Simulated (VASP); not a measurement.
The system is InGaO2.

```
CELL_PARAMETERS angstrom
3.84307 0.00000 0.00000
0.00000 2.22082 3.00301
0.00000 -2.22082 3.00301
ATOMIC_POSITIONS crystal
In 0.00000 0.00243 0.00243
Ga 0.50000 0.61388 0.61388
O 0.50000 0.45462 0.15407
O 0.50000 0.15407 0.45462
```

The cell was built by a generator and needn't be a form met in nature.

* Program: VASP 6.6.1
* Task: relaxation of cell and atoms
* Functional: PBE
* Potentials or basis: VASP PAW PBE potentials, release 64 (In_d, Ga_d, O)
* Cutoff: 520 eV
* k mesh: 4 × 4 × 4
* Occupations: gaussian, width 0.15 eV
* Spin: no spin polarisation

At the start: pressure 45.7 GPa; volume 12.81 Å³/atom.

Task: How do energy, volume and symmetry change on relaxing?

Result: Over 22 steps the energy falls by 1291.1 meV/atom and the volume is 15.48 Å³/atom (+20.8 %); space group Amm2 (No. 38, to 0.05 Å).

The path:
```tsv
step	energy change (eV)	largest force (eV/Å)	pressure (GPa)	volume (Å³)
1	0.0000	5.6674	45.70	51.26
2	-2.4627	1.9799	-15.98	82.95
3	-3.1003	2.6765	-4.74	69.35
4	-3.1034	2.5251	-6.92	70.61
5	-3.1043	2.5860	-6.34	70.11
6	-4.1854	1.0663	-5.18	67.37
7	-4.3888	1.9302	-2.15	66.12
8	-4.4064	2.3800	-0.82	65.64
9	-4.8062	1.6795	-3.26	63.77
10	-4.9289	0.7561	-2.75	61.71
11	-4.9313	1.0346	-2.73	62.09
12	-5.0289	0.9851	5.17	58.58
13	-5.0598	0.4523	1.77	59.64
14	-5.1290	0.2609	0.36	60.77
15	-5.1438	0.2016	-0.32	61.41
16	-5.1445	0.1955	-0.38	61.55
17	-5.1540	0.1546	-0.41	61.32
18	-5.1561	0.1991	0.45	60.93
19	-5.1573	0.2392	1.35	61.05
20	-5.1609	0.1161	0.97	61.27
21	-5.1633	0.0583	0.77	61.48
22	-5.1644	0.0575	0.40	61.91
```

Final structure:
```yaml
crystal:
  lattice:
    - [4.25332, 0.00000, 0.00000]
    - [0.00000, 2.66328, 2.73277]
    - [0.00000, -2.66328, 2.73277]
  atoms:
    - { symbol: In, position: [0.00000, 0.04916, 0.04916] }
    - { symbol: Ga, position: [0.50000, 0.55399, 0.55399] }
    - { symbol: O, position: [0.50000, 0.56603, 0.05582] }
    - { symbol: O, position: [0.50000, 0.05582, 0.56603] }
```

Caveat: the k mesh is coarse (spacing up to 0.44 Å⁻¹), so the values aren't converged; the volume moved by over 15 % at a fixed basis, so the end points are rough; the relaxation stopped at a loose force limit of 0.08 eV/Å, so its end isn't a converged minimum.

Cost: the PBE cell relaxation behind this (4 atoms in its input) took 2.1 min on one MPI rank of Intel Xeon Platinum 8488C (Sapphire Rapids). Launch command: `mpirun -np 1 vasp_std > vasp.out`. The host was shared with other jobs.
